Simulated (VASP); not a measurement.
# A VASP study of FeGe (PBE + U): structure first, properties next, part 3 of 5

How well does PBE + U reproduce what experiment finds for FeGe? The cell is relaxed first, and properties follow on it. The start is a cell from a database of measured crystal structures.

VASP 6.6.1; PBE, DFT+U (Fe d 5 eV), spin-polarised from a ferromagnetic start; plane waves and PAW (Fe, Ge_d).

Still holding for the runs below: The magnetic state follows from one typed start and may not be the lowest. The k-mesh is coarse for a metal. A U on the itinerant d states of such a compound is hard to justify; it moves the bands at the Fermi level and favours large moments.

So far. Step 2 (Full relaxation (PBE + U)): It ends with a largest force of 0.007 eV/Å and a pressure of -0.07 GPa. The volume lies +22.9 % from that of the database's start. That is far more than a functional's usual error. The relaxed cell has a = 5.023 Å (conventional setting).

The database entry behind the starting cell differs from later determinations by our own check (about 0.2 % short), so it need not match the best structure at ambient conditions.

## 3. Second relaxation

A relaxation keeps the plane waves of the cell it began with, so it is repeated from the new cell, on a basis made for it.

The input, INCAR:

```
SYSTEM = FeGe
PREC = Accurate
ENCUT = 410
EDIFF = 1E-06
NELM = 100
ISMEAR = 0
SIGMA = 0.05
LREAL = .FALSE.
ALGO = Normal
GGA = PE
NBANDS = 65
ISPIN = 2
MAGMOM = 3 3 3 3 0 0 0 0
LDAU = .TRUE.
LDAUTYPE = 2
LDAUL = 2 -1
LDAUU = 5 0
LDAUJ = 0 0
LDAUPRINT = 1
LASPH = .TRUE.
LMAXMIX = 4
LORBIT = 11
LWAVE = .FALSE.
LCHARG = .FALSE.
KPAR = 4
IBRION = 2
NSW = 60
ISIF = 3
EDIFFG = -0.01
```

The input, POSCAR:

```
FeGe
1.0
    5.0229390652      0.0000000000      0.0000000000
    0.0000000000      5.0229390652      0.0000000000
    0.0000000000      0.0000000000      5.0229390652
Fe Ge
4 4
Direct
    0.1388583819      0.1388583819      0.1388583819
    0.3611416181      0.8611416181      0.6388583819
    0.6388583819      0.3611416181      0.8611416181
    0.8611416181      0.6388583819      0.3611416181
    0.8491661320      0.8491661320      0.8491661320
    0.6508338680      0.1508338680      0.3491661320
    0.3491661320      0.6508338680      0.1508338680
    0.1508338680      0.3491661320      0.6508338680
```

The input, KPOINTS:

```
Automatic mesh
0
Gamma
5 5 5
0 0 0
```

The projector-augmented-wave data sets are Fe and Ge_d (PBE family, release 64).

On the command line:

```sh
mpirun -np 4 vasp_std
```

The log of the run:

```text
[... set-up lines as in an earlier step ...]
 entering main loop
       N       E                     dE             d eps       ncg     rms          rms(c)
DAV:   1     0.926015210097E+03    0.92602E+03   -0.30912E+04  3492   0.300E+03
DAV:   2     0.157195815595E+03   -0.76882E+03   -0.71343E+03  2860   0.791E+02
DAV:   3    -0.240960748371E+02   -0.18129E+03   -0.16902E+03  2878   0.216E+02
DAV:   4    -0.389759855774E+02   -0.14880E+02   -0.14647E+02  3251   0.718E+01
DAV:   5    -0.393139481482E+02   -0.33796E+00   -0.33741E+00  3179   0.123E+01    0.268E+01
DAV:   6    -0.392858580869E+02    0.28090E-01   -0.56722E+01  3309   0.724E+01    0.376E+01
DAV:   7    -0.353693874877E+02    0.39165E+01   -0.15529E+01  3137   0.400E+01    0.101E+01
DAV:   8    -0.357001708942E+02   -0.33078E+00   -0.13956E+00  3680   0.638E+00    0.476E+00
DAV:   9    -0.357442848268E+02   -0.44114E-01   -0.34826E-01  3794   0.497E+00    0.214E+00
DAV:  10    -0.358110764249E+02   -0.66792E-01   -0.11190E-01  3278   0.163E+00    0.143E+00
DAV:  11    -0.358828672106E+02   -0.71791E-01   -0.11244E-01  3704   0.221E+00    0.794E-01
DAV:  12    -0.359101254394E+02   -0.27258E-01   -0.37905E-02  3535   0.840E-01    0.678E-01
DAV:  13    -0.359933158655E+02   -0.83190E-01   -0.33632E-01  3984   0.285E+00    0.641E-01
DAV:  14    -0.360180017567E+02   -0.24686E-01   -0.96846E-02  3590   0.156E+00    0.459E-01
DAV:  15    -0.360410595949E+02   -0.23058E-01   -0.54389E-02  4106   0.978E-01    0.351E-01
DAV:  16    -0.360602067503E+02   -0.19147E-01   -0.53165E-02  4228   0.860E-01    0.393E-01
DAV:  17    -0.360806696766E+02   -0.20463E-01   -0.70432E-02  3946   0.113E+00    0.481E-01
DAV:  18    -0.360552316461E+02    0.25438E-01   -0.91153E-02  4054   0.209E+00    0.669E-01
DAV:  19    -0.360576405570E+02   -0.24089E-02   -0.60493E-03  3031   0.393E-01    0.668E-01
DAV:  20    -0.360536730811E+02    0.39675E-02   -0.16075E-03  3858   0.234E-01    0.674E-01
DAV:  21    -0.360368910052E+02    0.16782E-01   -0.27935E-02  4179   0.785E-01    0.638E-01
DAV:  22    -0.359664304605E+02    0.70461E-01   -0.35540E-01  4031   0.289E+00    0.850E-01
DAV:  23    -0.359815127033E+02   -0.15082E-01   -0.34766E-02  3187   0.111E+00    0.790E-01
DAV:  24    -0.359933920663E+02   -0.11879E-01   -0.94197E-03  3869   0.583E-01    0.687E-01
DAV:  25    -0.360168252391E+02   -0.23433E-01   -0.46209E-02  4119   0.115E+00    0.694E-01
DAV:  26    -0.360352689524E+02   -0.18444E-01   -0.34799E-02  3977   0.113E+00    0.767E-01
DAV:  27    -0.360375719402E+02   -0.23030E-02   -0.42931E-03  3383   0.385E-01    0.869E-01
DAV:  28    -0.360376303625E+02   -0.58422E-04   -0.36301E-04  2645   0.112E-01    0.863E-01
DAV:  29    -0.360377969367E+02   -0.16657E-03   -0.20257E-04  3635   0.678E-02    0.835E-01
DAV:  30    -0.360409847085E+02   -0.31878E-02   -0.11634E-03  3715   0.223E-01    0.864E-01
[...]
DAV:  89    -0.360550110016E+02    0.50790E-02   -0.21714E-02  4420   0.717E-01    0.216E-01
DAV:  90    -0.360563562767E+02   -0.13453E-02   -0.28200E-03  3371   0.255E-01    0.202E-01
DAV:  91    -0.360573785556E+02   -0.10223E-02   -0.78224E-02  4052   0.134E+00    0.378E-01
DAV:  92    -0.360563053674E+02    0.10732E-02   -0.10225E-02  3884   0.532E-01    0.269E-01
DAV:  93    -0.360560642853E+02    0.24108E-03   -0.10396E-03  3215   0.154E-01    0.242E-01
DAV:  94    -0.360527931400E+02    0.32711E-02   -0.64831E-03  4135   0.457E-01    0.270E-01
DAV:  95    -0.360535001137E+02   -0.70697E-03   -0.70986E-04  3343   0.141E-01    0.259E-01
DAV:  96    -0.360551693016E+02   -0.16692E-02   -0.37722E-03  4120   0.332E-01    0.199E-01
DAV:  97    -0.360546524682E+02    0.51683E-03   -0.50945E-04  3416   0.177E-01    0.229E-01
DAV:  98    -0.360536166365E+02    0.10358E-02   -0.86227E-04  3681   0.177E-01    0.232E-01
DAV:  99    -0.360543319177E+02   -0.71528E-03   -0.49936E-04  3704   0.140E-01    0.235E-01
DAV: 100    -0.360546572442E+02   -0.32533E-03   -0.36705E-04  3709   0.748E-02
 -----------------------------------------------------------------------------
|                                                                             |
|           W    W    AA    RRRRR   N    N  II  N    N   GGGG   !!!           |
|           W    W   A  A   R    R  NN   N  II  NN   N  G    G  !!!           |
|           W    W  A    A  R    R  N N  N  II  N N  N  G       !!!           |
|           W WW W  AAAAAA  RRRRR   N  N N  II  N  N N  G  GGG   !            |
|           WW  WW  A    A  R   R   N   NN  II  N   NN  G    G                |
|           W    W  A    A  R    R  N    N  II  N    N   GGGG   !!!           |
|                                                                             |
|     The electronic self-consistency was not achieved in the given           |
|     number of steps (NELM). The forces and other quantities evaluated       |
|     might not be reliable so examine the results carefully. If you find     |
|     spurious results, we suggest increasing NELM, if you were close to      |
|     convergence or switching to a different ALGO or adjusting the           |
|     density mixing parameters otherwise.                                    |
|                                                                             |
 -----------------------------------------------------------------------------

   1 F= -.36054657E+02 E0= -.36051985E+02  d E =-.360547E+02  mag=    12.0329
 curvature:   0.00 expect dE= 0.000E+00 dE for cont linesearch  0.000E+00
 trial: gam= 0.00000 g(F)=  0.428E-01 g(S)=  0.702E-02 ort = 0.000E+00 (trialstep = 0.100E+01)
 search vector abs. value=  0.499E-01
 bond charge predicted
       N       E                     dE             d eps       ncg     rms          rms(c)
DAV:   1    -0.361661454566E+02   -0.11181E+00   -0.10076E+01  3667   0.170E+01    0.310E+00
DAV:   2    -0.361078072618E+02    0.58338E-01   -0.66529E-01  3390   0.858E+00    0.265E+00
DAV:   3    -0.360920610487E+02    0.15746E-01   -0.99470E-02  3410   0.389E+00    0.970E-01
DAV:   4    -0.360867050894E+02    0.53560E-02   -0.27167E-02  3908   0.116E+00    0.493E-01
DAV:   5    -0.360835472386E+02    0.31579E-02   -0.67975E-03  3783   0.630E-01    0.197E-01
DAV:   6    -0.360840043867E+02   -0.45715E-03   -0.12894E-03  3302   0.258E-01    0.136E-01
DAV:   7    -0.360849281442E+02   -0.92376E-03   -0.12473E-03  4540   0.210E-01    0.933E-02
DAV:   8    -0.360860179371E+02   -0.10898E-02   -0.14545E-03  3888   0.206E-01    0.852E-02
DAV:   9    -0.360866217029E+02   -0.60377E-03   -0.51763E-04  3700   0.109E-01    0.841E-02
DAV:  10    -0.360866266866E+02   -0.49837E-05   -0.61665E-05  2582   0.462E-02    0.835E-02
[...]
3 F= -.36063490E+02 E0= -.36060976E+02  d E =-.883248E-02  mag=    11.8586
   4 F= -.36068891E+02 E0= -.36066358E+02  d E =-.142335E-01  mag=    11.8566
   5 F= -.36073597E+02 E0= -.36070989E+02  d E =-.189400E-01  mag=    11.8614
   6 F= -.36075646E+02 E0= -.36072993E+02  d E =-.209889E-01  mag=    11.8574
   7 F= -.36076609E+02 E0= -.36073891E+02  d E =-.219519E-01  mag=    11.8518
   8 F= -.36077032E+02 E0= -.36074350E+02  d E =-.223743E-01  mag=    11.8586
[...]
|     The electronic self-consistency was not achieved in the given           |
   9 F= -.36152400E+02 E0= -.36148492E+02  d E =-.753687E-01  mag=    11.8719
[...]
|     The electronic self-consistency was not achieved in the given           |
  10 F= -.36309879E+02 E0= -.36307887E+02  d E =-.232847E+00  mag=    11.9483
  11 F= -.36348712E+02 E0= -.36345246E+02  d E =-.388326E-01  mag=    11.9329
  12 F= -.36394255E+02 E0= -.36391177E+02  d E =-.843760E-01  mag=    11.9499
  13 F= -.36449294E+02 E0= -.36447275E+02  d E =-.139415E+00  mag=    11.9395
  14 F= -.36537698E+02 E0= -.36536032E+02  d E =-.884037E-01  mag=    11.9677
  15 F= -.36580188E+02 E0= -.36578523E+02  d E =-.130894E+00  mag=    11.9464
  16 F= -.36581675E+02 E0= -.36580121E+02  d E =-.132380E+00  mag=    11.9589
  17 F= -.36581920E+02 E0= -.36580396E+02  d E =-.132625E+00  mag=    11.9613
  18 F= -.36584351E+02 E0= -.36582574E+02  d E =-.243169E-02  mag=    11.9337
  19 F= -.36586378E+02 E0= -.36584321E+02  d E =-.445850E-02  mag=    11.8802
  20 F= -.36586512E+02 E0= -.36584445E+02  d E =-.459224E-02  mag=    11.8755
  21 F= -.36586490E+02 E0= -.36584409E+02  d E =-.457051E-02  mag=    11.8671
  22 F= -.36586231E+02 E0= -.36584151E+02  d E =-.431165E-02  mag=    11.8584
  23 F= -.36586272E+02 E0= -.36584190E+02  d E =-.435210E-02  mag=    11.8611
  24 F= -.36587164E+02 E0= -.36585080E+02  d E =-.892435E-03  mag=    11.8529
  25 F= -.36587656E+02 E0= -.36585582E+02  d E =-.138370E-02  mag=    11.8392
  26 F= -.36588240E+02 E0= -.36586167E+02  d E =-.584883E-03  mag=    11.8496
  27 F= -.36587804E+02 E0= -.36585736E+02  d E =-.148129E-03  mag=    11.8877
  28 F= -.36587666E+02 E0= -.36585613E+02  d E =-.109397E-04  mag=    11.8942
  29 F= -.36587706E+02 E0= -.36585634E+02  d E =-.506793E-04  mag=    11.8894
  30 F= -.36588106E+02 E0= -.36586100E+02  d E =-.399610E-03  mag=    11.8958
  31 F= -.36587870E+02 E0= -.36585937E+02  d E =-.164122E-03  mag=    11.9031
  32 F= -.36588110E+02 E0= -.36586131E+02  d E =-.403657E-03  mag=    11.8973
  33 F= -.36588077E+02 E0= -.36586134E+02  d E =-.370741E-03  mag=    11.9082
  34 F= -.36588078E+02 E0= -.36586127E+02  d E =-.372012E-03  mag=    11.9074
  35 F= -.36588079E+02 E0= -.36586131E+02  d E =-.372622E-03  mag=    11.9076
  36 F= -.36588079E+02 E0= -.36586128E+02  d E =-.372316E-03  mag=    11.9073
  37 F= -.36588199E+02 E0= -.36586242E+02  d E =-.120055E-03  mag=    11.9061
  38 F= -.36588468E+02 E0= -.36586502E+02  d E =-.389542E-03  mag=    11.9050
  39 F= -.36587146E+02 E0= -.36585155E+02  d E =0.932261E-03  mag=    11.8555
  40 F= -.36588283E+02 E0= -.36586273E+02  d E =-.204552E-03  mag=    11.8635
  41 F= -.36588335E+02 E0= -.36586322E+02  d E =-.256474E-03  mag=    11.8654
  42 F= -.36588250E+02 E0= -.36586226E+02  d E =-.171639E-03  mag=    11.8798
  43 F= -.36588372E+02 E0= -.36586314E+02  d E =-.121424E-03  mag=    11.8740
  44 F= -.36588374E+02 E0= -.36586317E+02  d E =-.123630E-03  mag=    11.8737
  45 F= -.36588431E+02 E0= -.36586377E+02  d E =-.567321E-04  mag=    11.8746
  46 F= -.36588712E+02 E0= -.36586671E+02  d E =-.338018E-03  mag=    11.8699
 curvature:  -1.79 expect dE=-0.969E-04 dE for cont linesearch -0.738E-04
 ZBRENT: increasing intervall
 opt :   7.2273  next Energy=   -36.588964 (dE=-0.591E-03)
 bond charge predicted
       N       E                     dE             d eps       ncg     rms          rms(c)
DAV:   1    -0.365888369775E+02   -0.12452E-03   -0.17116E-01  3897   0.191E+00    0.171E-01
DAV:   2    -0.365888465424E+02   -0.95649E-05   -0.43958E-03  3440   0.610E-01    0.124E-01
DAV:   3    -0.365888067775E+02    0.39765E-04   -0.40514E-04  3547   0.218E-01    0.588E-02
DAV:   4    -0.365887930732E+02    0.13704E-04   -0.94223E-05  4074   0.661E-02    0.283E-02
DAV:   5    -0.365888023424E+02   -0.92691E-05   -0.30928E-05  3490   0.438E-02    0.147E-02
DAV:   6    -0.365888200999E+02   -0.17758E-04   -0.19868E-05  3617   0.303E-02    0.130E-02
DAV:   7    -0.365888433644E+02   -0.23264E-04   -0.20233E-05  2851   0.254E-02    0.125E-02
DAV:   8    -0.365888577285E+02   -0.14364E-04   -0.10143E-05  2430   0.150E-02    0.124E-02
DAV:   9    -0.365888548364E+02    0.28921E-05   -0.15132E-06  1867   0.916E-03    0.123E-02
DAV:  10    -0.365888570107E+02   -0.21743E-05   -0.18760E-07  1443   0.397E-03    0.124E-02
DAV:  11    -0.365888582568E+02   -0.12461E-05   -0.63274E-08  1434   0.324E-03    0.121E-02
DAV:  12    -0.365889620939E+02   -0.10384E-03   -0.48468E-04  3708   0.129E-01    0.428E-02
DAV:  13    -0.365891090867E+02   -0.14699E-03   -0.12698E-03  3828   0.198E-01    0.573E-02
DAV:  14    -0.365888110868E+02    0.29800E-03   -0.21583E-03  4014   0.306E-01    0.508E-02
DAV:  15    -0.365889567591E+02   -0.14567E-03   -0.21228E-04  3529   0.820E-02    0.390E-02
DAV:  16    -0.365890966121E+02   -0.13985E-03   -0.92436E-04  3996   0.183E-01    0.199E-02
DAV:  17    -0.365892847126E+02   -0.18810E-03   -0.20186E-03  4075   0.240E-01    0.291E-02
DAV:  18    -0.365894813227E+02   -0.19661E-03   -0.66912E-04  3815   0.133E-01    0.255E-02
DAV:  19    -0.365895262894E+02   -0.44967E-04   -0.51794E-05  2531   0.363E-02    0.235E-02
DAV:  20    -0.365895312218E+02   -0.49324E-05   -0.55228E-07  1669   0.580E-03    0.231E-02
DAV:  21    -0.365894966184E+02    0.34603E-04   -0.24430E-05  2824   0.348E-02    0.238E-02
DAV:  22    -0.365895186043E+02   -0.21986E-04   -0.81466E-06  2051   0.233E-02    0.231E-02
DAV:  23    -0.365896221468E+02   -0.10354E-03   -0.36998E-04  3815   0.121E-01    0.240E-02
DAV:  24    -0.365896676537E+02   -0.45507E-04   -0.83961E-05  3611   0.338E-02    0.225E-02
DAV:  25    -0.365892418536E+02    0.42580E-03   -0.22056E-03  4150   0.304E-01    0.372E-02
DAV:  26    -0.365890147400E+02    0.22711E-03   -0.21441E-03  4068   0.233E-01    0.371E-02
DAV:  27    -0.365884422427E+02    0.57250E-03   -0.41845E-03  4083   0.389E-01    0.484E-02
DAV:  28    -0.365884988418E+02   -0.56599E-04   -0.16689E-03  3979   0.178E-01    0.361E-02
DAV:  29    -0.365887612697E+02   -0.26243E-03   -0.20146E-03  4134   0.304E-01    0.277E-02
DAV:  30    -0.365888937967E+02   -0.13253E-03   -0.48788E-04  3699   0.828E-02    0.251E-02
[...]
DAV:  65    -0.365888285612E+02   -0.18593E-04   -0.11676E-04  3444   0.621E-02    0.249E-02
DAV:  66    -0.365888174245E+02    0.11137E-04   -0.98582E-06  2391   0.147E-02    0.247E-02
DAV:  67    -0.365888464181E+02   -0.28994E-04   -0.25502E-05  2980   0.353E-02    0.242E-02
DAV:  68    -0.365888571024E+02   -0.10684E-04   -0.77684E-06  2658   0.116E-02    0.247E-02
DAV:  69    -0.365888558602E+02    0.12422E-05   -0.51615E-07  1622   0.528E-03    0.249E-02
DAV:  70    -0.365888505734E+02    0.52868E-05   -0.66824E-07  1430   0.512E-03    0.252E-02
DAV:  71    -0.365888535311E+02   -0.29577E-05   -0.29973E-07  1433   0.474E-03    0.249E-02
DAV:  72    -0.365888961740E+02   -0.42643E-04   -0.59973E-05  3255   0.492E-02    0.249E-02
DAV:  73    -0.365889000129E+02   -0.38390E-05   -0.81178E-06  2221   0.100E-02    0.255E-02
DAV:  74    -0.365889038643E+02   -0.38513E-05   -0.35793E-07  1450   0.420E-03    0.253E-02
DAV:  75    -0.365889217033E+02   -0.17839E-04   -0.93272E-06  2303   0.190E-02    0.251E-02
DAV:  76    -0.365889222641E+02   -0.56074E-06   -0.28796E-06  1826   0.582E-03
  47 F= -.36588922E+02 E0= -.36586891E+02  d E =-.548455E-03  mag=    11.8709
 curvature:  -6.13 expect dE=-0.666E-03 dE for cont linesearch -0.424E-05
 trial: gam= 2.87418 g(F)=  0.106E-04 g(S)=  0.980E-04 ort = 0.586E-05 (trialstep = 0.213E+00)
 search vector abs. value=  0.553E-03
 reached required accuracy - stopping structural energy minimisation
```

Run time: 60 min. Hardware: 4 MPI ranks of Intel Xeon Platinum 8488C (Sapphire Rapids), shared host; peak memory 1.3 GiB; 4 h of CPU time.

(Part 3 of 5 ends here.)

[Lines on the potential files, build, host, timing and source positions are cut from VASP's logs without a mark.]

[Logs are printed without paths, hosts, clocks, repeated set-up lines and the standing remarks that a program may print on its own settings, such as how far it seeks lower states.]

[Hosts, paths, dates, database ids (printed as entryN), source tags and the programs' standing remarks are cut or masked in the printed files.]

[A measured line is paired with the nearest computed mode of its activity, which favours agreement.]

[In band tables of VASP the shares of atoms and orbitals are scaled to a sum of 1 inside the atoms' spheres.]
